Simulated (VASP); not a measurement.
Calculation: LDA (Ceperley-Alder, Perdew-Zunger), VASP's LDA PAW potentials (set 64) (plane waves; VASP).

A VASP calculation is set up with these files.

KPOINTS:
```
Automatic mesh
0
Gamma
12 12 12
0 0 0
```

**POSCAR**
```
InAs
1
    0.0000000000     3.0157604663     3.0157604663
    3.0157604663     0.0000000000     3.0157604663
    3.0157604663     3.0157604663     0.0000000000
In As
1 1
Direct
  0.7500000000   0.7500000000   0.7500000000
  0.0000000000   0.0000000000   0.0000000000
```

**INCAR**
```
# general
SYSTEM =InAs
PREC   =Accurate
ENCUT  =400
LREAL  =.FALSE.   # projection in real space or not
LASPH  =.TRUE.   # aspherical one-centre terms

# electronic loop
EDIFF  =1E-7
NELM   =100
ALGO   =Normal
LMAXMIX=4   # l cut-off of mixed one-centre charges

# smearing
ISMEAR =-5   # tetrahedra, Bloechl

# ions
ISIF   =2   # forces and stress, cell fixed

# output
LWAVE  =.FALSE.
LCHARG =.TRUE.
LORBIT =11   # lm-projected
NEDOS  =601
```

POTCAR, in this order: In_d As (LDA.64 set). Program: vasp_std.

Output

OSZICAR:
```
       N       E                     dE             d eps       ncg     rms          rms(c)
DAV:   1     0.956251267196E+02    0.95625E+02   -0.78500E+03  1877   0.132E+03
DAV:   2    -0.257213550302E+01   -0.98197E+02   -0.95844E+02  1942   0.286E+02
DAV:   3    -0.918502563488E+01   -0.66129E+01   -0.65719E+01  2437   0.812E+01
DAV:   4    -0.933974927938E+01   -0.15472E+00   -0.15466E+00  2098   0.145E+01
DAV:   5    -0.934579947749E+01   -0.60502E-02   -0.60500E-02  2566   0.254E+00    0.495E+00
DAV:   6    -0.907213378680E+01    0.27367E+00   -0.44351E-01  2818   0.128E+01    0.266E+00
DAV:   7    -0.903332503884E+01    0.38809E-01   -0.13567E-01  2550   0.363E+00    0.640E-01
DAV:   8    -0.902989014728E+01    0.34349E-02   -0.12648E-02  2385   0.165E+00    0.289E-01
DAV:   9    -0.902970732041E+01    0.18283E-03   -0.10201E-03  2277   0.387E-01    0.149E-01
DAV:  10    -0.902973408162E+01   -0.26761E-04   -0.12312E-04  2938   0.167E-01    0.862E-02
DAV:  11    -0.902973817606E+01   -0.40944E-05   -0.51420E-05  2767   0.155E-01    0.962E-02
DAV:  12    -0.902973427019E+01    0.39059E-05   -0.94182E-06  2355   0.451E-02    0.130E-02
DAV:  13    -0.902973428424E+01   -0.14054E-07   -0.10051E-06  2217   0.671E-03    0.896E-03
DAV:  14    -0.902973427825E+01    0.59915E-08   -0.40022E-08  1121   0.383E-03
   1 F= -.90297343E+01 E0= -.90297343E+01  d E =0.000000E+00
```

OUTCAR:
```
------------------------ aborting loop because EDIFF is reached ----------------------------------------
  FORCE on cell =-STRESS in cart. coord.  units (eV):
  Direction    XX          YY          ZZ          XY          YZ          ZX
  --------------------------------------------------------------------------------------
  Total       -0.0118023     -0.0118023     -0.0118023      0.0000000      0.0000000     -0.0000000
  in kB       -0.3447127     -0.3447127     -0.3447127      0.0000000      0.0000000     -0.0000000
  external PRESSURE =      -0.3447127 kB  Pullay stress =       0.0000000 kB
  volume of cell :       54.86
      direct lattice vectors                 reciprocal lattice vectors
     0.000000000  3.015760466  3.015760466    -0.165795661  0.165795661  0.165795661
     3.015760466  0.000000000  3.015760466     0.165795661 -0.165795661  0.165795661
     3.015760466  3.015760466  0.000000000     0.165795661  0.165795661 -0.165795661
  FREE ENERGIE OF THE ION-ELECTRON SYSTEM (eV)
  ---------------------------------------------------
  free  energy   TOTEN  =        -9.0297342783 eV

  energy  without entropy=       -9.0297342783  energy(sigma->0) =       -9.02973428

 total charge

# of ion       s       p       d       tot
------------------------------------------
    1        0.865   0.751   9.886  11.502
    2        1.229   1.569   0.023   2.820
--------------------------------------------------
tot          2.094   2.320   9.909  14.322
```
(Selected blocks of OUTCAR.)

File OUTCAR:
```
 val. band max:        4.4162257114   @ k =   0.0000   0.0000   0.0000

 cond. band min:       4.4162261260   @ k =   0.0000   0.0000   0.0000


 Fermi energy:         4.4160300387

 k-point     1 :       0.0000    0.0000    0.0000
  band No.  band energies     occupation
      1      -9.9558      2.00000
      2      -9.9558      2.00000
      3      -9.9558      2.00000
      4      -9.8240      2.00000
      5      -9.8240      2.00000
      6      -7.5483      2.00000
      7       4.0610      2.00000
      8       4.4162      2.00000
      9       4.4162      2.00000
     10       4.4162      0.00000
     11       8.2428      0.00000
     12       8.2428      0.00000
     13       8.2428      0.00000

 k-point     2 :       0.0833    0.0000    0.0000
  band No.  band energies     occupation
      1      -9.9660      2.00000
      2      -9.9530      2.00000
      3      -9.9530      2.00000
      4      -9.8241      2.00000
      5      -9.8241      2.00000
      6      -7.4740      2.00000
      7       3.0653      2.00000
      8       4.3219      2.00000
      9       4.3219      2.00000
     10       5.1515      0.00000
     11       8.2676      0.00000
     12       8.3804      0.00000
     13       8.3804      0.00000

 k-point     3 :       0.1667    0.0000    0.0000
  band No.  band energies     occupation
      1      -9.9925      2.00000
      2      -9.9456      2.00000
      3      -9.9456      2.00000
      4      -9.8240      2.00000
      5      -9.8240      2.00000
      6      -7.2597      2.00000
      7       1.8313      2.00000
      8       4.0934      2.00000
      9       4.0934      2.00000
     10       5.5543      0.00000
     11       8.6375      0.00000
     12       8.6941      0.00000
     13       8.6941      0.00000

 k-point     4 :       0.2500    0.0000    0.0000
  band No.  band energies     occupation
      1     -10.0264      2.00000
      2      -9.9366      2.00000
      3      -9.9366      2.00000
...
```

For a metal the tetrahedron method with Blöchl corrections gives inexact stress and forces. Unless said otherwise, spin-orbit coupling is left out, though it shifts the bands of the heavy elements here.

The structure comes from a computed database's InAs entry (F-43m); how it stands against other phases isn't given here. It was relaxed first.
